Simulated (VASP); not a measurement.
# LiBr (Fm-3m) in VASP: single point with HSE06

Aim: the single point of LiBr with HSE06.

All numbers are computed with VASP 6.6.1; they aren't measurements. Logs are shortened: lines on timing, memory, paths and dates and some standing lists are left out, and cuts for length are marked.

**1. The cell of the first run**

It takes space group Fm-3m (No. 225, cubic). Conventional cell: a = 5.500 Å, b = 5.500 Å, c = 5.500 Å, α = 90.00°, β = 90.00°, γ = 90.00°. Within 3.6 Å of Li (site symmetry m-3m) lie 6 Br at 2.75 Å. Br (site symmetry m-3m) has 6 Li at 2.75 Å within 3.6 Å.

**2. Single point, HSE06**

The input, POSCAR:

```
LiBr
1.0
    0.0000000000      2.7500000000      2.7500000000
    2.7500000000      0.0000000000      2.7500000000
    2.7500000000      2.7500000000      0.0000000000
Li Br
1 1
Direct
    0.0000000000      0.0000000000      0.0000000000
    0.5000000000      0.5000000000      0.5000000000
```

The input, INCAR.step1:

```
ALGO     = Normal         # electronic algorithm
EDIFF    = 1E-5           # SCF threshold, eV
ENCUT    = 650            # plane-wave cutoff, eV
GGA      = PE             # functional
GGA_COMPAT= False        
ISIF     = 2              # what is computed and relaxed
ISMEAR   = 0              # smearing method
LASPH    = True           # aspherical terms in the spheres
LCHARG   = False          # write CHGCAR
LREAL    = False          # projectors in reciprocal space
LUSENCCL = False        
LWAVE    = True           # write WAVECAR
NBANDS   = 12             # bands
NELM     = 120            # most SCF steps
PREC     = Accurate       # precision mode
SIGMA    = 0.01           # smearing width, eV
```

The input, INCAR.step2:

```
ALGO     = Normal         # electronic algorithm
EDIFF    = 1E-6           # SCF threshold, eV
ENCUT    = 650            # plane-wave cutoff, eV
GGA      = PE             # functional
GGA_COMPAT= False        
HFSCREEN = 0.2079         # screening, 1/A
ISIF     = 2              # what is computed and relaxed
ISMEAR   = 0              # smearing method
ISTART   = 1            
LASPH    = True           # aspherical terms in the spheres
LCHARG   = False          # write CHGCAR
LHFCALC  = True           # exact exchange
LREAL    = False          # projectors in reciprocal space
LUSENCCL = False        
LWAVE    = False          # write WAVECAR
NBANDS   = 12             # bands
NELM     = 120            # most SCF steps
PREC     = Accurate       # precision mode
PRECFOCK = Normal       
SIGMA    = 0.01           # smearing width, eV
```

The input, KPOINTS:

```
k-points
0
Gamma
  6 6 6
```

Potentials or basis: VASP PAW PBE potentials, release 64 (Li_sv, Br).

The run is started by

```console
> cat potpaw_PBE.64/Li_sv/POTCAR potpaw_PBE.64/Br/POTCAR > POTCAR
> cp INCAR.step1 INCAR
> mpirun -np 1 vasp_std > vasp.out
> cp INCAR.step2 INCAR
> mpirun -np 1 vasp_std > vasp.out
```

OUTCAR:

```text
EDIFF = 1E-6
   ENCUT = 650
   GGA = PE
   HFSCREEN = 0.2079
   ISIF = 2
   ISMEAR = 0
   ISTART = 1
   LASPH = True
   LHFCALC = True
   LREAL = False
   NELM = 120
   PREC = Accurate
   PRECFOCK = Normal

 ion  position               nearest neighbor table
   1  0.000  0.000  0.000-
   2  0.500  0.500  0.500-

  LATTYP: Found a face centered cubic cell.
 ALAT       =     5.5000000000

  Lattice vectors:

 A1 = (   0.0000000000,   2.7500000000,   2.7500000000)
 A2 = (   2.7500000000,   0.0000000000,   2.7500000000)
 A3 = (   2.7500000000,   2.7500000000,   0.0000000000)

Analysis of symmetry for initial positions (statically):
=====================================================================
 Subroutine PRICEL returns:
 Original cell was already a primitive cell.

 Routine SETGRP: Setting up the symmetry group for a
 face centered cubic supercell.

 Subroutine GETGRP returns: Found 48 space group operations
 (whereof 48 operations were pure point group operations)
 out of a pool of 48 trial point group operations.

The static configuration has the point symmetry O_h .

Analysis of symmetry for dynamics (positions and initial velocities):
=====================================================================
 Subroutine PRICEL returns:
 Original cell was already a primitive cell.

 Routine SETGRP: Setting up the symmetry group for a
 face centered cubic supercell.

 Subroutine GETGRP returns: Found 48 space group operations
 (whereof 48 operations were pure point group operations)
 out of a pool of 48 trial point group operations.

The dynamic configuration has the point symmetry O_h .

 Subroutine INISYM returns: Found 48 space group operations
 (whereof 48 operations are pure point group operations),
 and found     1 'primitive' translations

----------------------------------------------------------------------------------------

                                     Primitive cell

  volume of cell :      41.5938

  direct lattice vectors                    reciprocal lattice vectors
     0.000000000  2.750000000  2.750000000    -0.181818182  0.181818182  0.181818182
     2.750000000  0.000000000  2.750000000     0.181818182 -0.181818182  0.181818182
     2.750000000  2.750000000  0.000000000     0.181818182  0.181818182 -0.181818182

  length of vectors
     3.889087297  3.889087297  3.889087297     0.314918329  0.314918329  0.314918329

  position of ions in fractional coordinates (direct lattice)
     0.000000000  0.000000000  0.000000000
     0.500000000  0.500000000  0.500000000

  ion indices of the primitive-cell ions
   primitive index   ion index
                 1           1
                 2           2

----------------------------------------------------------------------------------------

 KPOINTS: k-points

Automatic generation of k-mesh.
 Grid dimensions read from file:
 generate k-points for:    6    6    6

 Generating k-lattice:

  Cartesian coordinates                     Fractional coordinates (reciprocal lattice)
    -0.030303030  0.030303030  0.030303030     0.166666667  0.000000000  0.000000000
     0.030303030 -0.030303030  0.030303030     0.000000000  0.166666667  0.000000000
     0.030303030  0.030303030 -0.030303030     0.000000000  0.000000000  0.166666667

  Length of vectors
     0.052486388  0.052486388  0.052486388

  Shift w.r.t. Gamma in fractional coordinates (k-lattice)
     0.000000000  0.000000000  0.000000000

 Subroutine IBZKPT returns following result:
 ===========================================

 Found     16 irreducible k-points:

 Following reciprocal coordinates:
            Coordinates               Weight
  0.000000  0.000000  0.000000      1.000000
  0.166667  0.000000  0.000000      8.000000
  0.333333  0.000000  0.000000      8.000000
  0.500000  0.000000  0.000000      4.000000
  0.166667  0.166667  0.000000      6.000000
  0.333333  0.166667  0.000000     24.000000
[... 8 lines left out ...]
 -0.333333  0.333333  0.166667     24.000000
 -0.333333  0.500000  0.166667     12.000000
   k-points           NKPTS =     16   k-points in BZ     NKDIM =    216   number of bands    NBANDS=     12
   number of dos      NEDOS =    301   number of ions     NIONS =      2
   total plane-waves  NPLWV =  32768
   dimension x,y,z NGX =    32 NGY =   32 NGZ =   32
   dimension x,y,z NGXF=    64 NGYF=   64 NGZF=   64
   ions per type =               1   1
   NGX,Y,Z   is equivalent  to a cutoff of  13.68, 13.68, 13.68 a.u.
   NGXF,Y,Z  is equivalent  to a cutoff of  27.36, 27.36, 27.36 a.u.
 SYSTEM =  unknown system
   PREC   = accura    normal or accurate (medium, high low for compatibility)
   ISTART =      1    job   : 0-new  1-cont  2-samecut
   ICHARG =      0    charge: 1-file 2-atom 10-const
   ISPIN  =      1    spin polarized calculation?
   LNONCOLLINEAR =      F non collinear calculations
   LSORBIT =      F    spin-orbit coupling
   LASPH  =      T    aspherical Exc in radial PAW
   ENCUT  =  650.0 eV  47.77 Ry    6.91 a.u.   8.08  8.08  8.08*2*pi/ulx,y,z
   NELM   =    120;   NELMIN=  2; NELMDL=  0     # of ELM steps
   EDIFF  = 0.1E-05   stopping-criterion for ELM
   LREAL  =      F    real-space projection
   EDIFFG = 0.1E-04   stopping-criterion for IOM
   NSW    =      0    number of steps for IOM
   IBRION =     -1    ionic relax: 0-MD 1-quasi-New 2-CG
   NFREE  =      0    steps in history (QN), initial steepest desc. (CG)
   ISIF   =      2    stress and relaxation
   ISYM   =      3    0-nonsym 1-usesym 2-fastsym
   POTIM  = 0.5000    time-step for ionic-motion
   TEBEG  =    0.0;   TEEND  =   0.0 temperature during run
   PSTRESS=    0.0 pullay stress
   NELECT =      10.0000    total number of electrons
   NUPDOWN=      -1.0000    fix difference up-down
   EMIN   =  10.00;   EMAX   =-10.00  energy-range for DOS
   EFERMI =   0.00;   METHOD = LEGACY
   ISMEAR =     0;   SIGMA  =   0.01  broadening in eV -4-tet -1-fermi 0-gaus
   EFERMI_NEDOS =   21; number of points for ismear=-14 and -15
   IALGO  =     38    algorithm
   IMIX   =      1    mixing-type and parameters
     AMIX     =   0.40;   BMIX     =  1.00
     AMIX_MAG =   1.60;   BMIX_MAG =  1.00
  volume/ion in A,a.u.               =      20.80       140.34
  Fermi-wavevector in a.u.,A,eV,Ry     =   1.017963  1.923672 14.099029  1.036249
  Thomas-Fermi vector in A             =   2.151394
   LORBIT       =      0    0 simple, 1 ext, 2 COOP (PROOUT), +10 PAW based schemes
   GGA     = PE    functional components
   LHFCALC =     T    Hartree Fock is set to
   PRECFOCK=normal    Normal, Fast or Accurate (Low or Medium for compatibility)
   ENCUT4O =  -1.0   cutoff for four orbital integrals eV
   NKREDX  =     1    reduce k-point grid by
   NKREDY  =     1    reduce k-point grid by
   NKREDZ  =     1    reduce k-point grid by
   AEXX    =    0.2500 exact exchange contribution
   HFSCREEN=    0.2079 screening length (either q_TF or 0.3 A-1)
   HFSCREENC=   0.2079 screening length for correlation (either q_TF or 0.3 A-1)
   ENCUTFOCK=  -1.0 apply spherical cutoff to Coloumb kernel
   IVDW    =     0    specifies the selected vdW correction
   LEPSILON=     F    determine dielectric tensor
   LRPA    =     F    only Hartree local field effects (RPA)
 non-spin polarized calculation
 Gauss-broadening in eV      SIGMA  =   0.01
  energy-cutoff  :      650.00
  volume of cell :       41.59
 maximum number of plane-waves:      1588
  NGX = 28; NGY = 28; NGZ = 28

 number of electron      10.0000007 magnetization

 Free energy of the ion-electron system (eV)
  ---------------------------------------------------
  ext. energy  EPLUGINS =         0.00000000
  ---------------------------------------------------
  free energy    TOTEN  =        -7.60194588 eV

  energy without entropy =       -7.60194588  energy(sigma->0) =       -7.60194588

 E-fermi :  -0.3994     XC(G=0):  -7.0325

 val. band max:       -0.5201591557   @ k =   0.0000   0.0000   0.0000
 cond. band min:       5.6350798177   @ k =   0.0000   0.0000   0.0000
 fundamental gap:      6.1552389733
 Fermi energy:        -0.3993513330

 k-point     1 :       0.0000    0.0000    0.0000
  band No.  band energies     occupation
      1     -47.8124      2.00000
      2     -15.1073      2.00000
      3      -0.5202      2.00000
      4      -0.5202      2.00000
      5      -0.5202      2.00000
      6       5.6351      0.00000
      7      11.2886      0.00000
      8      11.2886      0.00000
      9      11.2886      0.00000
     10      13.2302      0.00000
     11      13.2302      0.00000
     12      13.2302      0.00000

 k-point     2 :       0.1667    0.0000    0.0000
  band No.  band energies     occupation
      1     -47.8123      2.00000
      2     -14.9849      2.00000
      3      -1.5086      2.00000
      4      -0.5984      2.00000
      5      -0.5984      2.00000
      6       6.4318      0.00000
      7      10.3495      0.00000
      8      10.8010      0.00000
      9      10.8010      0.00000
     10      12.4425      0.00000
     11      12.4425      0.00000
     12      13.6914      0.00000

 k-point     3 :       0.3333    0.0000    0.0000
  band No.  band energies     occupation
      1     -47.8118      2.00000
      2     -14.7206      2.00000
      3      -3.0031      2.00000
      4      -0.7429      2.00000
      5      -0.7429      2.00000
      6       6.5534      0.00000
      7       9.3955      0.00000
      8       9.3955      0.00000
      9      11.4308      0.00000
     10      14.2139      0.00000
     11      14.3927      0.00000
     12      14.3927      0.00000
[... 166 lines left out ...]
 k-point    15 :      -0.3333    0.3333    0.1667
  band No.  band energies     occupation
      1     -47.8111      2.00000
      2     -14.4229      2.00000
      3      -3.1121      2.00000
      4      -2.4024      2.00000
      5      -1.4120      2.00000
      6       8.4336      0.00000
      7       8.6477      0.00000
      8      10.5471      0.00000
      9      10.9373      0.00000
     10      14.1649      0.00000
     11      15.0004      0.00000
     12      18.0725      0.00000

 k-point    16 :      -0.3333    0.5000    0.1667
  band No.  band energies     occupation
      1     -47.8109      2.00000
      2     -14.3678      2.00000
      3      -3.2389      2.00000
      4      -2.3246      2.00000
      5      -1.7427      2.00000
      6       7.8944      0.00000
      7       9.0097      0.00000
      8      10.6721      0.00000
      9      11.4292      0.00000
     10      14.1304      0.00000
     11      16.3014      0.00000
     12      18.3878      0.00000

------------------------ aborting loop because EDIFF is reached ----------------------------------------

  FORCE on cell =-STRESS in cart. coord.  units (eV):
  Direction    XX          YY          ZZ          XY          YZ          ZX
  --------------------------------------------------------------------------------------
  -------------------------------------------------------------------------------------
  Total       -0.1280463     -0.1280463     -0.1280463      0.0000000     -0.0000000      0.0000000
  in kB       -4.9322990     -4.9322990     -4.9322990      0.0000000     -0.0000000      0.0000000
  external PRESSURE =      -4.9322990 kB  Pullay stress =       0.0000000 kB

 VOLUME and BASIS-vectors are now :
 -----------------------------------------------------------------------------
  energy-cutoff  :      650.00
  volume of cell :       41.59
      direct lattice vectors                 reciprocal lattice vectors
     0.000000000  2.750000000  2.750000000    -0.181818182  0.181818182  0.181818182
     2.750000000  0.000000000  2.750000000     0.181818182 -0.181818182  0.181818182
     2.750000000  2.750000000  0.000000000     0.181818182  0.181818182 -0.181818182

 POSITION                                       TOTAL-FORCE (eV/Angst)
 -----------------------------------------------------------------------------------
      0.00000      0.00000      0.00000         0.000000      0.000000      0.000000
      2.75000      2.75000      2.75000         0.000000     -0.000000     -0.000000
 -----------------------------------------------------------------------------------
    total drift:                                0.000000      0.000000      0.000000

  FREE ENERGIE OF THE ION-ELECTRON SYSTEM (eV)
  ---------------------------------------------------
  free  energy   TOTEN  =        -7.6019458822 eV

  energy  without entropy=       -7.6019458822  energy(sigma->0) =       -7.60194588
```

It took 28 min on 1 × NVIDIA H100 80GB with 1 thread of AMD EPYC 7R13 (Zen 3), shared host; peak memory 1.2 GiB.

Results:

```yaml
Free_energy: -7.6019 eV
Pressure: -0.5 GPa
Band_gap_on_the_k_mesh: 6.16 eV
```

Caveat: the PAW data sets were made with another functional, which shifts forces and pressure a little.
